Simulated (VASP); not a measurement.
Computed with PBE GGA, VASP's PBE PAW potentials (set 64) (plane waves; VASP 6.6.1).

VASP input:

### INCAR
```
# general
SYSTEM   =  Eu
PREC     =  Accurate
ENCUT    =  400
LREAL    =  .FALSE.   # projection in real space or not
LASPH    =  .TRUE.   # aspherical one-centre terms
NELECT   =  7.98

# electronic loop
EDIFF    =  1E-6   # SCF stop (eV)
NELM     =  100   # most electronic steps
ALGO     =  Normal   # blocked Davidson
LMAXMIX  =  6

# smearing
ISMEAR   =  0
SIGMA    =  0.05

# functional
GGA      =  PE   # PBE

# ions
ISIF     =  2   # forces and stress, cell fixed

# output
LWAVE    =  .FALSE.
LCHARG   =  .FALSE.
```

### KPOINTS
```
Automatic mesh
0
Gamma
10 10 10
0 0 0
```

POSCAR:
```
Eu
1
   -2.3038480000     2.3327270000     2.2377590000
    2.3038480000    -2.3327270000     2.2377590000
    2.3038480000     2.3327270000    -2.2377590000
Eu
1
Direct
  0.0000000000   0.0000000000   0.0000000000
```

POTCAR, in this order: Eu_2 (PBE.64 set). Program: vasp_std.

Output

OSZICAR:
```
       N       E                     dE             d eps       ncg     rms          rms(c)
DAV:   1     0.652397138692E+01    0.65240E+01   -0.30949E+03  2960   0.571E+02
DAV:   2    -0.177445296259E+01   -0.82984E+01   -0.81371E+01  4384   0.954E+01
DAV:   3    -0.185790834885E+01   -0.83455E-01   -0.79330E-01  3320   0.675E+00
DAV:   4    -0.185941499316E+01   -0.15066E-02   -0.15064E-02  4856   0.138E+00
DAV:   5    -0.185941764994E+01   -0.26568E-05   -0.26568E-05  3320   0.323E-02    0.635E+00
DAV:   6    -0.187091306361E+01   -0.11495E-01   -0.14069E-03  4496   0.417E-01    0.378E+00
DAV:   7    -0.187704576672E+01   -0.61327E-02   -0.36189E-03  4128   0.589E-01    0.550E-02
DAV:   8    -0.187707721766E+01   -0.31451E-04   -0.98539E-05  4688   0.821E-02    0.178E-02
DAV:   9    -0.187708618785E+01   -0.89702E-05   -0.13833E-05  4200   0.299E-02    0.563E-03
DAV:  10    -0.187708580470E+01    0.38315E-06   -0.14452E-06  3632   0.990E-03
   1 F= -.18770858E+01 E0= -.18763076E+01  d E =-.155645E-02
```

**OUTCAR**
```
------------------------ aborting loop because EDIFF is reached ----------------------------------------
  FORCE on cell =-STRESS in cart. coord.  units (eV):
  Direction    XX          YY          ZZ          XY          YZ          ZX
  --------------------------------------------------------------------------------------
  Total       -0.3550235     -0.3655875     -0.2970952      0.0000000      0.0000000     -0.0000000
  in kB      -11.8243325    -12.1761733     -9.8949855      0.0000000      0.0000000     -0.0000000
  external PRESSURE =     -11.2984971 kB  Pullay stress =       0.0000000 kB
  volume of cell :       48.11
      direct lattice vectors                 reciprocal lattice vectors
    -2.303848000  2.332727000  2.237759000     0.000000000  0.214341412  0.223437823
     2.303848000 -2.332727000  2.237759000     0.217028207  0.000000000  0.223437823
     2.303848000  2.332727000 -2.237759000     0.217028207  0.214341412  0.000000000
 POSITION                                       TOTAL-FORCE (eV/Angst)
 -----------------------------------------------------------------------------------
      0.00000      0.00000      0.00000         0.000000     -0.000000     -0.000000
 -----------------------------------------------------------------------------------
    total drift:                                0.000000      0.000000      0.000000
  FREE ENERGIE OF THE ION-ELECTRON SYSTEM (eV)
  ---------------------------------------------------
  free  energy   TOTEN  =        -1.8770858047 eV

  energy  without entropy=       -1.8755293570  energy(sigma->0) =       -1.87630758
```
(Selected blocks of OUTCAR.)

OUTCAR:
```
 val. band max:        1.4559989352   @ k =  -0.4000   0.5000   0.3000

 cond. band min:       1.4646542434   @ k =  -0.4000  -0.4000   0.1000


 Fermi energy:         1.4601987353

 k-point     1 :       0.0000    0.0000    0.0000
  band No.  band energies     occupation
      1     -17.3851      2.00000
      2     -17.3835      2.00000
      3     -17.3825      2.00000
      4      -2.2416      2.00000
      5       3.7330      0.00000
      6       3.9336      0.00000
      7       4.0129      0.00000
      8       5.2667      0.00000

 k-point     2 :       0.1000   -0.0000    0.0000
  band No.  band energies     occupation
      1     -17.4171      2.00000
      2     -17.3942      2.00000
      3     -17.3840      2.00000
      4      -2.0349      2.00000
      5       3.6647      0.00000
      6       3.8146      0.00000
      7       4.1131      0.00000
      8       5.1633      0.00000

 k-point     3 :       0.2000   -0.0000    0.0000
  band No.  band energies     occupation
      1     -17.5022      2.00000
      2     -17.4220      2.00000
      3     -17.3849      2.00000
      4      -1.4553      2.00000
      5       3.3087      0.00000
      6       3.3286      0.00000
      7       4.6813      0.00000
      8       5.1274      0.00000

 k-point     4 :       0.3000    0.0000   -0.0000
  band No.  band energies     occupation
      1     -17.6045      2.00000
      2     -17.4560      2.00000
      3     -17.3860      2.00000
      4      -0.6395      2.00000
      5       2.7411      0.00000
      6       2.9187      0.00000
      7       5.3088      0.00000
      8       5.6253      0.00000

 k-point     5 :       0.4000    0.0000   -0.0000
  band No.  band energies     occupation
      1     -17.6849      2.00000
      2     -17.4833      2.00000
      3     -17.3869      2.00000
      4       0.1171      2.00000
      5       2.4389      0.00000
      6       2.6456      0.00000
      7       5.3762      0.00000
...
```

The 4f electrons are frozen in the core of the lanthanide potential, so 4f levels and their magnetism are missing. The run gives a metal: the band edges printed above are only the mesh levels next to the Fermi energy, not a gap. The cell is charged, with a uniform compensating background.

The crystal is Eu in a bcc structure strained to a body-centred orthorhombic cell (Immm). The cell was not relaxed at this level. The run is one of a series of settings (ISMEAR = 0, NELECT = 7.98, SIGMA = 0.05 against the base run), some of them coarse on purpose.
